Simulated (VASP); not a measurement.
# BaZnPF (P1) in VASP: single point with r2SCAN

Aim: the single point of BaZnPF with r2SCAN.

All numbers are computed with VASP 6.6.1; they aren't measurements. Logs are shortened: lines on timing, memory, paths and dates and some standing lists are left out, and cuts for length are marked.

### Step 1. The structure

The typed cell holds 8 atoms: a = 4.166 Å, b = 4.182 Å, c = 9.301 Å, α = 90.84°, β = 88.80°, γ = 91.20°.

The cell was built by a generator and needn't be a form met in nature.

### Step 2. Single point, r2SCAN

POSCAR reads:

```
BaZnPF
1.0
    4.1654329200     -0.0434113800      0.0439372100
   -0.0434113800      4.1816134800     -0.0304850000
    0.0968055100     -0.0671668000      9.3000103400
Ba F Zn P
2 2 2 2
Direct
    0.6907540000      0.7678940000      0.3588710000
    0.2254510000      0.2747300000      0.6268900000
    0.2023590000      0.7164580000      0.5007240000
    0.7287640000      0.2877150000      0.5079580000
    0.2211700000      0.7521000000      0.9966110000
    0.7258640000      0.2498590000      0.9831320000
    0.1776680000      0.2209840000      0.1408370000
    0.7421020000      0.7689540000      0.8289700000
```

INCAR.step1 reads:

```
PREC     = Accurate       # precision mode
ENCUT    = 520            # plane-wave cutoff, eV
ISMEAR   = -5             # smearing method
SIGMA    = 0.1            # smearing width, eV
LREAL    = F              # projectors in reciprocal space
LASPH    = T              # aspherical terms in the spheres
NELM     = 100            # most SCF steps
NBANDS   = 44             # bands
GGA      = PE             # functional
ALGO     = Normal         # electronic algorithm
EDIFF    = 1E-4           # SCF threshold, eV
LWAVE    = T              # write WAVECAR
LCHARG   = F              # write CHGCAR
```

INCAR.step2 reads:

```
PREC     = Accurate       # precision mode
ENCUT    = 520            # plane-wave cutoff, eV
EDIFF    = 1E-6           # SCF threshold, eV
ISMEAR   = -1             # smearing method
SIGMA    = 0.1            # smearing width, eV
LREAL    = F              # projectors in reciprocal space
LASPH    = T              # aspherical terms in the spheres
NELM     = 100            # most SCF steps
ALGO     = Normal         # electronic algorithm
ISIF     = 2              # what is computed and relaxed
LWAVE    = F              # write WAVECAR
LCHARG   = F              # write CHGCAR
METAGGA  = R2SCAN         # meta-GGA
LMIXTAU  = T            
LORBIT   = 11             # projections on sites
NBANDS   = 44             # bands
ISTART   = 1
```

KPOINTS reads:

```
Automatic mesh
0
Gamma
  4 4 2
  0 0 0.5
```

Potentials or basis: VASP PAW PBE potentials, release 64 (Ba_sv, F, Zn, P).

The run is started by

```sh
> cat potpaw_PBE.64/Ba_sv/POTCAR potpaw_PBE.64/F/POTCAR potpaw_PBE.64/Zn/POTCAR potpaw_PBE.64/P/POTCAR > POTCAR
> cp INCAR.step1 INCAR
> mpirun -np 1 vasp_std > vasp.out
> cp INCAR.step2 INCAR
> mpirun -np 1 vasp_std > vasp.out
```

OUTCAR:

```text
PREC = Accurate
   ENCUT = 520
   EDIFF = 1E-6
   ISMEAR = -1
   LREAL = F
   LASPH = T
   NELM = 100
   ISIF = 2
   METAGGA = R2SCAN
   LORBIT = 11
   ISTART = 1

 ion  position               nearest neighbor table
   1  0.691  0.768  0.359-   3 2.41   4 2.47   3 2.54   4 2.57   7 3.41   7 3.57   7 3.65   7 3.71
                             2 3.74   2 3.78   2 3.94   2 4.00
   2  0.225  0.275  0.627-   3 2.21   4 2.35   4 2.37   3 2.60   8 3.43   8 3.44   8 3.51   8 3.62
                             1 3.74   1 3.78   6 3.88   1 3.94   1 4.00
   3  0.202  0.716  0.501-   2 2.21   1 2.41   1 2.54   2 2.60
   4  0.729  0.288  0.508-   2 2.35   2 2.37   1 2.47   1 2.57
   5  0.221  0.752  0.997-   7 2.37   8 2.56   7 2.61   8 2.65   6 2.92   6 2.93   6 2.97   6 3.00

   6  0.726  0.250  0.983-   7 2.42   8 2.45   8 2.62   7 2.69   5 2.92   5 2.93   5 2.97   5 3.00
                             2 3.88
   7  0.178  0.221  0.141-   5 2.37   6 2.42   5 2.61   6 2.69   1 3.41   1 3.57   1 3.65   1 3.71

   8  0.742  0.769  0.829-   6 2.45   5 2.56   6 2.62   5 2.65   2 3.43   2 3.44   2 3.51   2 3.62

  LATTYP: Found a triclinic cell.
 ALAT       =     9.2440524670
 B/A-ratio  =     0.4506563381
 C/A-ratio  =     1.3432537746
 COS(alpha) =     0.0016891466
 COS(beta)  =     0.3012916784
 COS(gamma) =     0.8918684036

  Lattice vectors:

 A1 = (  -8.2874544600,  -4.0947907200,  -0.0573894200)
 A2 = (  -4.1654329200,   0.0434113800,  -0.0439372100)
 A3 = (  -0.0099827500,  -8.2960601600,  -9.2390403400)

Analysis of symmetry for initial positions (statically):
=====================================================================
 Subroutine PRICEL returns:
 Original cell was already a primitive cell.

 Routine SETGRP: Setting up the symmetry group for a
 triclinic supercell.

 Subroutine GETGRP returns: Found  1 space group operations
 (whereof  1 operations were pure point group operations)
 out of a pool of  2 trial point group operations.

The static configuration has the point symmetry C_1 .

Analysis of symmetry for dynamics (positions and initial velocities):
=====================================================================
 Subroutine PRICEL returns:
 Original cell was already a primitive cell.

 Routine SETGRP: Setting up the symmetry group for a
 triclinic supercell.

 Subroutine GETGRP returns: Found  1 space group operations
 (whereof  1 operations were pure point group operations)
 out of a pool of  2 trial point group operations.

The dynamic configuration has the point symmetry C_1 .

[... 119 lines left out ...]
   IMIX   =      4    mixing-type and parameters
     AMIX     =   0.40;   BMIX     =  1.00
     AMIX_MAG =   1.60;   BMIX_MAG =  1.00
  volume/ion in A,a.u.               =      20.24       136.61
  Fermi-wavevector in a.u.,A,eV,Ry     =   1.225898  2.316611 20.447182  1.502825
  Thomas-Fermi vector in A             =   2.360919
   LORBIT       =     11    0 simple, 1 ext, 2 COOP (PROOUT), +10 PAW based schemes
   METAGGA = R2SCAN    functional components
   LHFCALC =     F    Hartree Fock is set to
   AEXX    =    0.0000 exact exchange contribution
   IVDW    =     0    specifies the selected vdW correction
   LEPSILON=     F    determine dielectric tensor
   LRPA    =     F    only Hartree local field effects (RPA)
 non-spin polarized calculation
  energy-cutoff  :      520.00
  volume of cell :      161.95
 maximum number of plane-waves:      4372
 NGX is ok and might be reduce to    32
   NGX = 15   NGY = 15   NGZ = 35

 number of electron      67.9999972 magnetization

 Free energy of the ion-electron system (eV)
  ---------------------------------------------------
  ext. energy  EPLUGINS =         0.00000000
  ---------------------------------------------------
  free energy    TOTEN  =      -109.37910738 eV

  energy without entropy =     -109.37872303  energy(sigma->0) =     -109.37891521

 E-fermi :   4.3072     XC(G=0): -10.3381

 val. band max:        3.6366874689   @ k =   0.0000   0.0000   0.2500
 cond. band min:       4.9331666697   @ k =   0.0000   0.0000   0.2500
 fundamental gap:      1.2964792009
 Fermi energy:         4.3071742053

 k-point     1 :       0.0000    0.0000    0.2500
  band No.  band energies     occupation
      1     -26.2224      2.00000
      2     -25.0778      2.00000
      3     -23.6172      2.00000
      4     -22.6092      2.00000
      5     -10.7519      2.00000
      6     -10.6476      2.00000
[... 741 lines left out ...]
     43       8.8865      0.00000
     44       9.1234      0.00000

------------------------ aborting loop because EDIFF is reached ----------------------------------------

  FORCE on cell =-STRESS in cart. coord.  units (eV):
  Direction    XX          YY          ZZ          XY          YZ          ZX
  --------------------------------------------------------------------------------------
  -------------------------------------------------------------------------------------
  Total        9.7613585      8.4238220      4.8606850      0.2575280     -2.6817317     -1.1262850
  in kB       96.5717825     83.3391691     48.0880825      2.5477944    -26.5311029    -11.1426445
  external PRESSURE =      75.9996781 kB  Pullay stress =       0.0000000 kB

 VOLUME and BASIS-vectors are now :
 -----------------------------------------------------------------------------
  energy-cutoff  :      520.00
  volume of cell :      161.95
      direct lattice vectors                 reciprocal lattice vectors
     4.165432920 -0.043411380  0.043937210     0.240123052  0.002474744 -0.002481612
    -0.043411380  4.181613480 -0.030485000     0.002474744  0.239180238  0.001701654
     0.096805510 -0.067166800  9.300010340    -0.001126331  0.000772330  0.107544064

 POSITION                                       TOTAL-FORCE (eV/Angst)
 -----------------------------------------------------------------------------------
      2.87869      3.15695      3.34444         0.734283      0.237718     -3.202549
      0.98786      1.09692      5.83161        -0.163398     -2.543629      5.435024
      0.86028      2.95353      4.64379        -0.570802      2.680318     -1.417676
      3.07230      1.13736      4.74726         0.029855     -0.522790     -1.273176
      0.98510      3.06845      9.25528         0.106013     -0.387603     -0.547278
      3.10786      0.94727      9.16741        -0.303789      0.181689     -0.158711
      0.74410      0.90690      1.31086         0.428677      0.616856      0.521143
      3.13804      3.12757      7.71859        -0.260839     -0.262558      0.643223
 -----------------------------------------------------------------------------------
    total drift:                               -0.005720      0.014866     -0.013230

  FREE ENERGIE OF THE ION-ELECTRON SYSTEM (eV)
  ---------------------------------------------------
  free  energy   TOTEN  =      -109.3791073793 eV

  energy  without entropy=     -109.3787230340  energy(sigma->0) =     -109.37891521

 total charge

# of ion       s       p       d       tot
------------------------------------------
    1        2.020   5.657   0.297   7.974
    2        2.031   5.673   0.405   8.109
    3        1.753   4.451   0.000   6.205
    4        1.751   4.446   0.000   6.197
    5        0.511   0.436   9.779  10.726
    6        0.512   0.438   9.780  10.729
    7        1.010   1.500   0.000   2.510
    8        1.017   1.482   0.000   2.499
--------------------------------------------------
tot         10.606  24.084  20.261  54.950
```

OUTCAR.step1:

```text
PREC = Accurate
   ENCUT = 520
   ISMEAR = -5
   LREAL = F
   LASPH = T
[... 998 lines left out ...]
      0.98510      3.06845      9.25528         0.128657     -0.437662     -0.530046
      3.10786      0.94727      9.16741        -0.336644      0.211759     -0.141210
      0.74410      0.90690      1.31086         0.406386      0.590275      0.688237
      3.13804      3.12757      7.71859        -0.222553     -0.248262      0.439891
 -----------------------------------------------------------------------------------
    total drift:                                0.000253      0.000957      0.001716

  FREE ENERGIE OF THE ION-ELECTRON SYSTEM (eV)
  ---------------------------------------------------
  free  energy   TOTEN  =       -33.3250400687 eV

  energy  without entropy=      -33.3250400687  energy(sigma->0) =      -33.32504007
```

Wall time 5.3 min (1 thread of Intel Xeon Platinum 8488C (Sapphire Rapids), shared host); peak memory 0.34 GiB.

What came out:

| Item | Value |
| --- | --- |
| Free energy | -109.3791 eV |
| Pressure | 7.6 GPa |
| Largest force | 6.003 eV/Å |
| Band gap on the k mesh | 1.30 eV, direct |
| Valence electrons inside the program's atomic spheres | Ba 7.97, 8.11; F 6.21, 6.20; Zn 10.73; P 2.51, 2.50 |

Forces in eV/Å, atoms in the order of the input:
```
Ba   0.734  0.238 -3.203
Ba  -0.163 -2.544  5.435
F   -0.571  2.680 -1.418
F    0.030 -0.523 -1.273
Zn   0.106 -0.388 -0.547
Zn  -0.304  0.182 -0.159
P    0.429  0.617  0.521
P   -0.261 -0.263  0.643
```

Levels at points of the mesh, in eV from the valence-band top:
```csv
k point,band 31,band 32,band 33,band 34,band 35,band 36,band 37,band 38
"(0.00, 0.00, 0.25)",-2.05,-0.85,-0.31,0.00,1.30,1.85,2.65,2.74
```

Caveat: the PAW data sets were made with another functional, which shifts forces and pressure a little; spin-orbit coupling is left out, which moves the levels of the heavy elements. A k mesh can miss the band edges.
